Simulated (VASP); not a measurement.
Level of theory: PBE GGA, VASP's PBE PAW potentials (set 64) (plane waves; VASP 6.6.1).

The input files of a VASP run:

### POSCAR
```
GeSe
1
   11.3359480000     0.0000000000     0.0000000000
    0.0000000000     3.8140790000     0.0000000000
    0.0000000000     0.0000000000     4.6974770000
Ge Se
4 4
Direct
  0.1291000000   0.2500000000   0.1190000000
  0.8709000000   0.7500000000   0.8810000000
  0.3709000000   0.7500000000   0.6190000000
  0.6291000000   0.2500000000   0.3810000000
  0.8492800000   0.2500000000   0.5154700000
  0.1507200000   0.7500000000   0.4845300000
  0.6507200000   0.7500000000   0.0154700000
  0.3492800000   0.2500000000   0.9845300000
```

### KPOINTS
```
Automatic mesh
0
Gamma
2 4 3
0 0 0
```

INCAR:
```
SYSTEM = GeSe
PREC = Accurate
ENCUT = 180
EDIFF = 1E-6
NELM = 100
ALGO = Normal
LREAL = .FALSE.
LASPH = .TRUE.
ISMEAR = 0
SIGMA = 0.01
GGA = PE
LMAXMIX = 4
LWAVE = .FALSE.
LCHARG = .FALSE.
ISIF = 2
```

POTCAR, in this order: Ge_d Se (PBE.64 set). Program: vasp_std.

Output

### OSZICAR
```
       N       E                     dE             d eps       ncg     rms          rms(c)
DAV:   1     0.487967085681E+03    0.48797E+03   -0.24161E+04  1232   0.111E+03
DAV:   2     0.390565617593E+02   -0.44891E+03   -0.43288E+03  1232   0.310E+02
DAV:   3    -0.138527590366E+02   -0.52909E+02   -0.50370E+02  1392   0.932E+01
DAV:   4    -0.155356614367E+02   -0.16829E+01   -0.16750E+01  1312   0.159E+01
DAV:   5    -0.155616170047E+02   -0.25956E-01   -0.25933E-01  1336   0.185E+00    0.930E+00
DAV:   6    -0.134055154048E+02    0.21561E+01   -0.49140E+00  1464   0.154E+01    0.535E+00
DAV:   7    -0.132304093587E+02    0.17511E+00   -0.14672E+00  1248   0.760E+00    0.174E+00
DAV:   8    -0.132337138970E+02   -0.33045E-02   -0.94538E-02  1328   0.147E+00    0.482E-01
DAV:   9    -0.132332492127E+02    0.46468E-03   -0.10030E-02  1320   0.426E-01    0.104E-01
DAV:  10    -0.132332196439E+02    0.29569E-04   -0.14830E-03  1264   0.231E-01    0.453E-02
DAV:  11    -0.132332621074E+02   -0.42463E-04   -0.11962E-04  1328   0.458E-02    0.230E-02
DAV:  12    -0.132332659460E+02   -0.38386E-05   -0.23804E-05  1320   0.252E-02    0.542E-03
DAV:  13    -0.132332673935E+02   -0.14475E-05   -0.38664E-06  1032   0.868E-03    0.255E-03
DAV:  14    -0.132332676947E+02   -0.30114E-06   -0.39883E-07   656   0.277E-03
   1 F= -.13233268E+02 E0= -.13233268E+02  d E =-.128157E-13
```

**OUTCAR**
```
------------------------ aborting loop because EDIFF is reached ----------------------------------------
  FORCE on cell =-STRESS in cart. coord.  units (eV):
  Direction    XX          YY          ZZ          XY          YZ          ZX
  --------------------------------------------------------------------------------------
  Total     -181.8535013   -179.5692413   -182.5258247      0.0000000     -0.0000000      0.0000000
  in kB    -1434.5644283  -1416.5448790  -1439.8680998      0.0000000     -0.0000000      0.0000000
  external PRESSURE =   -1430.3258024 kB  Pullay stress =       0.0000000 kB
  volume of cell :      203.10
      direct lattice vectors                 reciprocal lattice vectors
    11.335948000  0.000000000  0.000000000     0.088214942  0.000000000  0.000000000
     0.000000000  3.814079000  0.000000000     0.000000000  0.262186494  0.000000000
     0.000000000  0.000000000  4.697477000     0.000000000  0.000000000  0.212880233
  FREE ENERGIE OF THE ION-ELECTRON SYSTEM (eV)
  ---------------------------------------------------
  free  energy   TOTEN  =       -13.2332676947 eV

  energy  without entropy=      -13.2332676947  energy(sigma->0) =      -13.23326769
```
(Selected blocks of OUTCAR.)

At this cut-off the stress carries a Pulay error, which pulls relaxed volumes low.

The structure comes from a computed database's GeSe entry; how it stands against other phases isn't given here. The cell was not relaxed at this level. The k-mesh is coarse (spacing up to 0.45 per Å, 2π included), so the numbers may not be converged in it. The run is one of a series of settings (ENCUT = 180 against the base run), some of them coarse on purpose.
